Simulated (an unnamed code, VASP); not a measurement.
# Al2As2H3 (AlAs wire along [110], 16 atoms a period, H-terminated) in two plane-wave programs

Aim: how closely do two programs agree when they are given the same cell, functional and k mesh? Of the first pair: The structure shown is the start of the unnamed-code relaxation below; VASP solves that cell, so the two are compared at the walk's first step.

Program: the unnamed code. Level of theory: plane waves, with VASP 6.6.1 beside it; PBE. Results are calculated unless marked as measured.

## (1) Set-up

The cell holds 28 atoms: 8 As, 12 H and 8 Al. Its edges and angles: a = 18.629 Å, b = 17.467 Å, c = 4.052 Å, α = 90.0°, β = 90.0°, γ = 90.0°. Vacuum lies along a and b. The structure's axis is c.

## (2) the unnamed code: relaxation, PBE

The unnamed code runs on its PAW soft_1 files.

The two programs are compared at the cell with which this relaxation starts, whose forces are those of its first step.

Contents of input.yaml:

```yaml
crystal:
  lattice:
    - [18.629, 0.0, 0.0]
    - [0.0, 17.467, 0.0]
    - [0.0, 0.0, 4.0517218562]
  atoms:
    - { symbol: As, position: [0.384341238, 0.384024764, 0.0] }
    - { symbol: H, position: [0.412580009, 0.194652774, 0.0] }
    - { symbol: Al, position: [0.461237475, 0.268042574, 0.0] }
    - { symbol: Al, position: [0.461237475, 0.500006955, 0.0] }
    - { symbol: As, position: [0.691926186, 0.384024764, 0.0] }
    - { symbol: H, position: [0.739963811, 0.311569867, 0.0] }
    - { symbol: Al, position: [0.768822423, 0.500006955, 0.0] }
    - { symbol: H, position: [0.182511139, 0.500006955, 0.187646451] }
    - { symbol: H, position: [0.817479888, 0.500006955, 0.316383917] }
    - { symbol: As, position: [0.230548764, 0.500006955, 0.5] }
    - { symbol: H, position: [0.258787535, 0.310634965, 0.5] }
    - { symbol: H, position: [0.258787535, 0.689378946, 0.5] }
    - { symbol: Al, position: [0.307445001, 0.384024764, 0.5] }
    - { symbol: Al, position: [0.307445001, 0.615989146, 0.5] }
    - { symbol: As, position: [0.538133712, 0.268042574, 0.5] }
    - { symbol: As, position: [0.538133712, 0.731971337, 0.5] }
    - { symbol: As, position: [0.538133712, 0.500006955, 0.5] }
    - { symbol: H, position: [0.586171337, 0.195587676, 0.5] }
    - { symbol: H, position: [0.586171337, 0.804426235, 0.5] }
    - { symbol: Al, position: [0.615029949, 0.384024764, 0.5] }
    - { symbol: Al, position: [0.615029949, 0.615989146, 0.5] }
    - { symbol: H, position: [0.817479888, 0.500006955, 0.683616083] }
    - { symbol: H, position: [0.182511139, 0.500006955, 0.812353549] }
    - { symbol: As, position: [0.384341238, 0.615989146, 0.0] }
    - { symbol: H, position: [0.412580009, 0.805361137, 0.0] }
    - { symbol: Al, position: [0.461237475, 0.731971337, 0.0] }
    - { symbol: As, position: [0.691926186, 0.615989146, 0.0] }
    - { symbol: H, position: [0.739963811, 0.688444044, 0.0] }
kpoints:
  mp_grid: { grid: [1, 1, 20] }
scf:
  occupations: { method: fermi_dirac, width: 0.05 }
hamiltonian:
  xc: pbe
  pseudopotentials: { kind: paw, paw: { folder: soft_1 } }
relax:
  cell: { fix: [a, b, alpha, beta, gamma] }
  max_steps: 45
  f_tol: 0.03
```

On the command line:

```sh
dft run input.yaml --threads 8 --pin off --max-ram 16384MiB --backend cpu --events-out ev --progress --plain --runs-dir out
```

Numbers of over 12 decimals in the logs are rounded to 6 here.

Output:

```text
Engine: dft, x86_64-unknown-linux-gnu
Pseudopotentials: kind: paw
Pseudopotential: As, paw, valence charge 15, recommended cutoff 420 eV (normal), soft_1/As.paw
Pseudopotential: H, paw, valence charge 1, recommended cutoff 420 eV (normal), soft_1/H.paw
Pseudopotential: Al, paw, valence charge 3, recommended cutoff 420 eV (normal), soft_1/Al.paw
Functional definition: PBE
  parameter kappa = 0.804
  parameter beta = 0.066725
  exchange = pbe_x(kappa = kappa, mu = beta*pi^2/3)
  correlation = pbe_c(beta = beta)
Crystal: 28 atoms, lattice volume = 1318.401 Å³
Basis set: ecut = 420 eV, 25761 PW (Γ), exchange–correlation on 250×240×60 points (8 copies of the dense FFT grid, shifted against one another)
Bands: 106, of which v1, the nominal top of the filled ones, is band 78 counted from 1 (77 counted from 0)
Symmetry: 4 space group operations
Space group: Pmm2 (ITA 25), of the structure as read, at distance tolerance 1.1e-4 Å
k-points: 11 of 20
Non-local potential: As, projectors of the file, l = 0: 2, l = 1: 2, l = 2: 3, l = 3: 1
Non-local potential: H, projectors of the file, l = 0: 2, l = 1: 1
Non-local potential: Al, projectors of the file, l = 0: 2, l = 1: 2, l = 2: 1
PAW form: soft (Blöchl's): semilocal exchange-correlation on the pseudo side does not see the compensation charge
PAW one-centre angular grid: As, 590 points (default); XC on 64 Gauss nodes
PAW one-centre angular grid: H, 110 points (default); XC on 64 Gauss nodes
PAW one-centre angular grid: Al, 110 points (default); XC on 64 Gauss nodes
Initial density: superposition of atomic densities (neutral atoms: chi_scale 0, normalization atom)
Initial wavefunctions: pseudopotential atomic-orbital guess
Functional: x = pbe(κ = 0.804, μ = 0.219515), c = pbe(β = 0.066725)
SCF iter   1: F=—  HF=-43347.268985 eV  |F-HF|=—  |Δ(HF+E_count)|=         —  Δρ=3.47e-2  dr2=1.83e1  ethr=3.10e-3  ⟨swp⟩=7.0  Hψ=5226  notcnv=0  defer=30
preconditioner: auto → Resta (q_TF=auto, 1.912 Å⁻¹)  ε∞=1.9  [insulator: Δε(μ)=2.518 eV  Ē_g=9.380 eV  σ=0.050 eV  W_gap=1.00  n_scr=158 (ndim 8)  ℏωp=8.9 eV  f_vac=0.562  D(μ)=0.00/eV (n_scr^D=0)  ε∞_Penn≈1.9  vacuum switching on, ρ_ref=6.4e-3 e/Å³]
SCF iter   2: F=—  HF=-43342.301439 eV  |F-HF|=—  |Δ(HF+E_count)|=    4.97e0  Δρ=1.48e-2  dr2=3.35e0  ethr=3.10e-3  ⟨swp⟩=3.0  Hψ=1800  notcnv=0  defer=232
SCF iter   3: F=—  HF=-43341.470611 eV  |F-HF|=—  |Δ(HF+E_count)|=   8.31e-1  Δρ=3.67e-3  dr2=6.59e-1  ethr=2.15e-3  ⟨swp⟩=3.3  Hψ=1799  notcnv=0  defer=207
SCF iter   4: F=—  HF=-43341.420432 eV  |F-HF|=—  |Δ(HF+E_count)|=   5.02e-2  Δρ=1.74e-3  dr2=2.11e-1  ethr=4.23e-4  ⟨swp⟩=4.4  Hψ=1649  notcnv=0  defer=207
SCF iter   5: F=—  HF=-43341.379637 eV  |F-HF|=—  |Δ(HF+E_count)|=   4.08e-2  Δρ=7.91e-4  dr2=1.04e-2  ethr=1.35e-4  ⟨swp⟩=3.5  Hψ=1527  notcnv=0  defer=201
SCF iter   6: F=—  HF=-43341.382587 eV  |F-HF|=—  |Δ(HF+E_count)|=   2.95e-3  Δρ=3.06e-4  dr2=1.95e-3  ethr=6.65e-6  ⟨swp⟩=2.0  Hψ=1332  notcnv=0  defer=201
SCF iter   7: F=—  HF=-43341.383212 eV  |F-HF|=—  |Δ(HF+E_count)|=   6.25e-4  Δρ=1.35e-4  dr2=7.26e-4  ethr=1.25e-6  ⟨swp⟩=2.0  Hψ=1296  notcnv=0  defer=201
SCF iter   8: F=—  HF=-43341.383327 eV  |F-HF|=—  |Δ(HF+E_count)|=   1.15e-4  Δρ=7.69e-5  dr2=3.74e-4  ethr=4.66e-7  ⟨swp⟩=2.0  Hψ=1195  notcnv=0  defer=201
SCF iter   9: F=—  HF=-43341.383301 eV  |F-HF|=—  |Δ(HF+E_count)|=   2.56e-5  Δρ=2.87e-5  dr2=4.30e-5  ethr=2.40e-7  ⟨swp⟩=2.0  Hψ=1030  notcnv=0  defer=201
SCF iter  10: F=—  HF=-43341.383196 eV  |F-HF|=—  |Δ(HF+E_count)|=   1.05e-4  Δρ=7.87e-6  dr2=2.62e-6  ethr=2.76e-8  ⟨swp⟩=2.2  Hψ=1339  notcnv=0  defer=201
SCF iter  11: F=—  HF=-43341.383197 eV  |F-HF|=—  |Δ(HF+E_count)|=   9.31e-7  Δρ=2.44e-6  dr2=1.04e-7  ethr=1.68e-9  ⟨swp⟩=2.0  Hψ=1300  notcnv=0  defer=201
SCF iter  12: F=-43341.383197 eV  HF=-43341.383197 eV  |F-HF|=7.22e-9  |Δ(HF+E_count)|=   1.85e-7  Δρ=8.68e-7  dr2=1.99e-8  ethr=6.41e-11  ⟨swp⟩=4.5  Hψ=3354  notcnv=0
SCF 1 converged in 12 iterations: F = -43341.383197 eV  dr2 = 1.99e-8
  greatest PAW one-centre occupation: 0.999 electrons in one spin orbital (limit 2), on the As atom at site 9 (counted from 0), in its partial waves of l = 2
relax step   1: F+E_penalty+E_count = -43341.38319717 eV  Δ(F+E_penalty+E_count) = +0.000e0 eV  max|allowed force component| = 1.134e0 eV/Å  Δτ_max = 0.0000 Å  P = +0.330 GPa  Ω = 1318.401 Å³  fix = [a, b, alpha, beta, gamma]  reactions: a +0.070, b +0.050 GPa  (12 SCF iters, dr2 threshold 1.00e-7 eV, accepted)
[...]
relax step   6: F+E_penalty+E_count = -43342.25227280 eV  Δ(F+E_penalty+E_count) = -9.491e-4 eV  max|allowed force component| = 1.129e-2 eV/Å  Δτ_max = 0.0161 Å  P = -0.001 GPa  Ω = 1358.735 Å³  energy of the carried Pulay correction = -4.867e-3 eV  fix = [a, b, alpha, beta, gamma]  reactions: a -0.007, b +0.004 GPa  (6 SCF iters, dr2 threshold 2.81e-7 eV, accepted)
[...]
relax step   7: F+E_penalty+E_count = -43342.25834152 eV  Δ(F+E_penalty+E_count) = -6.069e-3 eV  max|allowed force component| = 1.104e-2 eV/Å  Δτ_max = 0.0000 Å  P = +0.004 GPa  Ω = 1358.735 Å³  fix = [a, b, alpha, beta, gamma]  reactions: a -0.005, b +0.005 GPa  stress off target by 1.14e-2 GPa on what of the cell is left free  SCF on the basis re-selected at this cell (its energy is not comparable with the rows above)  (7 SCF iters)
basis re-selected at this cell: Δ(F+E_penalty+E_count) = -6.069e-3 eV, ΔP = +0.005 GPa vs the last step (what re-selecting the basis moved, of the pressure what is left beyond the Pulay correction that the steps carried, after the strain that the cell walked since its last selection, with what the two solves' SCF thresholds leave and, on support functions, any second-order correction that the steps lacked; it is no m [...]
SCF converged after 7 iterations
Free energy (F): -43342.258342 eV
Harris-Foulkes:  -43342.258342 eV  (|F-HF|=1.01e-8)
Internal energy: -43342.258339 eV  (E = F + TS)
E sigma→0 (E₀):  -43342.258340 eV
Entropy (-TS):   -0.000003 eV (-0.000 meV/atom)
Fermi energy:    -0.712558 eV
--- Per-component energies (eV) ---
  E_band       = -3441.107901
  E_kinetic    = 1111.033344
  E_local      = -67130.722894  (includes V_loc(G=0)·N_el)
  E_nonlocal   = -3055.891941
  E_hartree    = 33761.561381
  E_xc         = -963.558746
  E_vxc        = -949.871164  (∫ρ·V_xc dr)
  E_paw        = -19872.351271  (= ΣΔE_a)
  E_vpaw       = -938.767032  (= ΣTr[D̂ρ^β])
  E_aug_tail   = -0.011494  (compensation charges beyond the density's cutoff)
  E_ewald      = 12807.683282
  E_smearing   = -0.000003  (= −TS)
  E_closure    = 0.000000  (closes the sum)
  Σ components = -43342.258342   (vs F -43342.258342, Δ=0.00e0)
--- Forces (eV/Å), atoms counted from 1 ---
  atom   1  As     0.00381143    -0.00156355     0.00000000
  atom   2  H     -0.00056464    -0.00184344     0.00000000
  atom   3  Al     0.00420774     0.00194596     0.00000000
  atom   4  Al    -0.00931185     0.00000000     0.00000000
  atom   5  As    -0.01103890     0.00222198     0.00000000
  atom   6  H      0.00586260    -0.00243587     0.00000000
  atom   7  Al     0.00682513     0.00000000     0.00000000
  atom   8  H     -0.00081308     0.00000000     0.00051979
  atom   9  H      0.00016546     0.00000000    -0.00092945
  atom  10  As     0.00168955     0.00000000     0.00000000
  atom  11  H     -0.00112212    -0.00037479     0.00000000
  atom  12  H     -0.00112212     0.00037479     0.00000000
  atom  13  Al    -0.00051645     0.00213684     0.00000000
  atom  14  Al    -0.00051645    -0.00213684     0.00000000
  atom  15  As    -0.00269118     0.00176437     0.00000000
  atom  16  As    -0.00269118    -0.00176437     0.00000000
  atom  17  As     0.00277003     0.00000000     0.00000000
  atom  18  H      0.00137470    -0.00122062     0.00000000
  atom  19  H      0.00137470     0.00122062     0.00000000
  atom  20  Al     0.00033833     0.00275805     0.00000000
  atom  21  Al     0.00033833    -0.00275805     0.00000000
  atom  22  H      0.00016546     0.00000000     0.00092945
  atom  23  H     -0.00081308     0.00000000    -0.00051979
  atom  24  As     0.00381143     0.00156355     0.00000000
  atom  25  H     -0.00056464     0.00184344     0.00000000
  atom  26  Al     0.00420774    -0.00194596     0.00000000
  atom  27  As    -0.01103890    -0.00222198     0.00000000
  atom  28  H      0.00586260     0.00243587     0.00000000
  max |Σ_I F_I| component: 6.29e-7 eV/Å
--- Stress (GPa, compression-positive) ---
       -0.005370       0.000000       0.000000
        0.000000       0.005497       0.000000
        0.000000       0.000000       0.011419
  P = ⅓ Tr σ = 0.0038 GPa (0.038 kbar)
--- Relaxed structure (6 steps of the walk, 6 accepted, 1 SCFs on fresh bases) ---
  F+E_penalty+E_count = -43342.25834152 eV   max|allowed force component| = 1.104e-2 eV/Å   (the final SCF, on the basis selected at the relaxed cell)
  cell:  # Å, volume = 1358.7351 Å³
    - [18.629, 0.0, 0.0]
    - [0.0, 17.467, 0.0]
    - [0.0, 0.0, 4.175677]
  atoms:
    - { symbol: As, position: [0.384657, 0.382856, 0] }
    - { symbol: H, position: [0.412016, 0.186587, 0] }
    - { symbol: Al, position: [0.457792, 0.263457, 0] }
    - { symbol: Al, position: [0.459980, 0.500000, 0] }
    - { symbol: As, position: [0.688110, 0.393680, 0] }
    - { symbol: H, position: [0.729439, 0.318413, 0] }
    - { symbol: Al, position: [0.781846, 0.500000, 0] }
    - { symbol: H, position: [0.190718, 0.500000, 0.230672] }
    - { symbol: H, position: [0.826439, 0.500000, 0.315397] }
    - { symbol: As, position: [0.245433, 0.500000, 0.500000] }
    - { symbol: H, position: [0.255953, 0.302955, 0.500000] }
    - { symbol: H, position: [0.255953, 0.697045, 0.500000] }
    - { symbol: Al, position: [0.310462, 0.372961, 0.500000] }
    - { symbol: Al, position: [0.310462, 0.627039, 0.500000] }
    - { symbol: As, position: [0.532550, 0.274382, 0.500000] }
    - { symbol: As, position: [0.532550, 0.725618, 0.500000] }
    - { symbol: As, position: [0.535128, 0.500000, 0.500000] }
    - { symbol: H, position: [0.581368, 0.204450, 0.500000] }
    - { symbol: H, position: [0.581368, 0.795550, 0.500000] }
    - { symbol: Al, position: [0.614281, 0.385917, 0.500000] }
    - { symbol: Al, position: [0.614281, 0.614083, 0.500000] }
    - { symbol: H, position: [0.826439, 0.500000, 0.684603] }
    - { symbol: H, position: [0.190718, 0.500000, 0.769328] }
    - { symbol: As, position: [0.384657, 0.617144, 0] }
    - { symbol: H, position: [0.412016, 0.813413, 0] }
    - { symbol: Al, position: [0.457792, 0.736543, 0] }
    - { symbol: As, position: [0.688110, 0.606320, 0] }
    - { symbol: H, position: [0.729439, 0.681587, 0] }
```

It took 85 s on 8 threads of Intel Xeon 6975P-C (Granite Rapids), shared host; peak memory 5.1 GiB.

(Part 1 of 3 ends here.)

[Lines on the potential files, build, host, timing and source positions are cut from VASP's logs without a mark.]

[Logs are printed without paths, hosts, clocks, repeated set-up lines and the standing remarks that a program may print on its own settings, such as how far it seeks lower states.]

[Hosts, paths, dates, database ids (printed as entryN), source tags and the programs' standing remarks are cut or masked in the printed files.]

[VASP runs that did not converge can be left out without a line of their own.]
